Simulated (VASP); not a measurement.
# A VASP 6.6.1 single-point calculation on CaTiO₃

INCAR

```
LCHARG = .FALSE.
NBANDS = 28
ISMEAR = -1
NSW = 0
ADDGRID = .TRUE.
IBRION = -1
ISIF = 2
LREAL = .FALSE.
LWAVE = .FALSE.
SIGMA = 0.02
NELM = 82
PREC = Accurate
GGA = PE
LASPH = .TRUE.
EDIFF = 1E-7
ENCUT = 520
```

KPOINTS

```
KPOINTS created by Atomic Simulation Environment
0
Gamma
4 4 4
0 0 0
```

POSCAR

```
Ca Ti O
 1.0000000000000000
     3.8520182937000000    0.0000000000000000    0.0000000000000000
     0.0000000000000000    3.8520182937000000    0.0000000000000000
     0.0000000000000000    0.0000000000000000    3.7749779278000002
 Ca  Ti  O
   1   1   3
Cartesian
  0.0000000000000000  0.0000000000000000  0.0000000000000000
  1.9260091468500000  1.9260091468500000  1.8874889639000001
  1.9260091468500000  1.9260091468500000  0.0000000000000000
  1.9260091468500000  0.0000000000000000  1.8874889639000001
  0.0000000000000000  1.9260091468500000  1.8874889639000001
```

The recommended PBE PAW datasets give the neutral cell 40 valence electrons.

Command

```
mpirun -np 1 vasp_std
```

OSZICAR

```
N       E                     dE             d eps       ncg     rms          rms(c)
DAV:   1     0.487796854209E+03    0.48780E+03   -0.21084E+04  1008   0.162E+03
DAV:   2     0.997687806066E+01   -0.47782E+03   -0.45735E+03  1076   0.471E+02
DAV:   3    -0.469098779461E+02   -0.56887E+02   -0.56375E+02  1464   0.154E+02
DAV:   4    -0.496547546503E+02   -0.27449E+01   -0.27405E+01  1452   0.308E+01
DAV:   5    -0.497285703814E+02   -0.73816E-01   -0.73786E-01  1416   0.480E+00    0.258E+01
DAV:   6    -0.398684372002E+02    0.98601E+01   -0.53874E+01  1264   0.672E+01    0.810E+00
DAV:   7    -0.400047910473E+02   -0.13635E+00   -0.66534E+00  1264   0.188E+01    0.672E+00
DAV:   8    -0.399973958021E+02    0.73952E-02   -0.79634E-01  1296   0.759E+00    0.157E+00
DAV:   9    -0.400050160784E+02   -0.76203E-02   -0.13835E-01  1424   0.273E+00    0.876E-01
DAV:  10    -0.399994794847E+02    0.55366E-02   -0.58177E-02  1336   0.198E+00    0.233E-01
DAV:  11    -0.399991364236E+02    0.34306E-03   -0.10041E-02  1184   0.632E-01    0.147E-01
DAV:  12    -0.399989214931E+02    0.21493E-03   -0.81584E-04  1336   0.264E-01    0.464E-02
DAV:  13    -0.399989418801E+02   -0.20387E-04   -0.44077E-04  1364   0.152E-01    0.273E-02
DAV:  14    -0.399989431907E+02   -0.13106E-05   -0.54511E-05  1432   0.483E-02    0.203E-02
DAV:  15    -0.399989379754E+02    0.52153E-05   -0.14282E-05  1204   0.372E-02    0.511E-03
DAV:  16    -0.399989377379E+02    0.23753E-06   -0.21046E-06  1304   0.798E-03    0.329E-03
DAV:  17    -0.399989376197E+02    0.11819E-06   -0.21856E-07  1080   0.379E-03    0.120E-03
DAV:  18    -0.399989376122E+02    0.75161E-08   -0.63405E-08   760   0.252E-03
   1 F= -.39998938E+02 E0= -.39998938E+02  d E =-.136357E-12
```

From OUTCAR

```
k-points           NKPTS =     18   k-points in BZ     NKDIM =     18   number of bands    NBANDS=     28

   NELECT =      40.0000    total number of electrons

   dimension x,y,z NGX =    30 NGY =   30 NGZ =   28
   dimension x,y,z NGXF=    60 NGYF=   60 NGZF=   56

  energy-cutoff  :      520.00
  volume of cell :       56.01
      direct lattice vectors                 reciprocal lattice vectors
     3.852018294  0.000000000  0.000000000     0.259604167  0.000000000  0.000000000
     0.000000000  3.852018294  0.000000000     0.000000000  0.259604167  0.000000000
     0.000000000  0.000000000  3.774977928     0.000000000  0.000000000  0.264902211

 k-points in reciprocal lattice and weights: KPOINTS created by Atomic Simulation Env
   0.00000000  0.00000000  0.00000000       0.016
   0.25000000  0.00000000  0.00000000       0.062
   0.50000000  0.00000000  0.00000000       0.031
   0.25000000  0.25000000  0.00000000       0.062
   0.50000000  0.25000000  0.00000000       0.062
   0.50000000  0.50000000  0.00000000       0.016
   0.00000000  0.00000000  0.25000000       0.031
   0.25000000  0.00000000  0.25000000       0.125
   ...

 E-fermi :   5.2360

 k-point     1 :       0.0000    0.0000    0.0000
  band No.  band energies     occupation
      1     -51.6213      2.00000
      2     -34.5459      2.00000
      3     -27.9212      2.00000
      4     -27.8953      2.00000
      5     -27.8953      2.00000
      6     -15.5142      2.00000
      7     -15.5142      2.00000
      8     -15.5024      2.00000
      9     -13.0741      2.00000
     10     -11.9895      2.00000
     11     -11.9068      2.00000
     12       1.4993      2.00000
     13       1.4993      2.00000
     14       1.6475      2.00000
     15       3.4267      2.00000
     16       3.4267      2.00000
     17       3.4961      2.00000
     18       4.2467      2.00000
     19       4.2467      2.00000
     20       4.2762      2.00000
     21       6.5909      0.00000
     22       6.6293      0.00000
     23       6.6293      0.00000
     24       9.2145      0.00000
     25       9.2340      0.00000
     26       9.5712      0.00000
     27       9.5716      0.00000
     28      10.2211      0.00000

 k-point     2 :       0.2500    0.0000    0.0000
  band No.  band energies     occupation
      1     -51.6203      2.00000
      2     -34.5427      2.00000
      3     -27.9385      2.00000
      4     -27.9193      2.00000
      5     -27.8935      2.00000
      6     -15.6669      2.00000
      7     -15.5085      2.00000
      8     -15.4965      2.00000
      9     -12.7340      2.00000
     10     -11.9492      2.00000
     11     -11.7374      2.00000
     12       0.8925      2.00000
     13       1.5343      2.00000
     14       1.6778      2.00000
     15       2.7311      2.00000
     16       2.7644      2.00000
     17       2.8075      2.00000
     18       2.9908      2.00000
     19       4.0530      2.00000
     20       4.0708      2.00000
     21       6.7240      0.00000
     22       7.7223      0.00000
     23       7.7448      0.00000
     24       9.4010      0.00000
     25      10.0326      0.00000
     26      10.1883      0.00000
     27      10.7545      0.00000
     28      11.1323      0.00000

 ...

  Total        2.4945241      2.4945241      4.6043115      0.0000000     -0.0000000      0.0000000
  in kB       71.3521693     71.3521693    131.6995164      0.0000000     -0.0000000      0.0000000
  external PRESSURE =      91.4679517 kB  Pullay stress =       0.0000000 kB

 POSITION                                       TOTAL-FORCE (eV/Angst)
 -----------------------------------------------------------------------------------
      0.00000      0.00000      0.00000         0.000000      0.000000      0.000000
      1.92601      1.92601      1.88749         0.000000      0.000000      0.000000
      1.92601      1.92601      0.00000         0.000000      0.000000      0.000000
      1.92601      0.00000      1.88749         0.000000      0.000000      0.000000
      0.00000      1.92601      1.88749         0.000000      0.000000      0.000000
 -----------------------------------------------------------------------------------
    total drift:                                0.000000      0.000000     -0.000000

  FREE ENERGIE OF THE ION-ELECTRON SYSTEM (eV)
  ---------------------------------------------------
  free  energy   TOTEN  =       -39.9989376122 eV

  energy  without entropy=      -39.9989376122  energy(sigma->0) =      -39.99893761
```

It converged. Results: gap between bands v and c on the k mesh 1.88 eV; least direct gap on the k mesh 2.31 eV; pressure 9.1 GPa. Band v is the last that the valence electrons fill when counted band by band, and c is the next.

On sound settings PBE gives a gap of 1.90 eV on its mesh and a pressure of 9.1 GPa for the intended cell.

The run took about 32 s on one core of a shared host (Intel Xeon Platinum 8488C) and held 0.26 GiB at most.
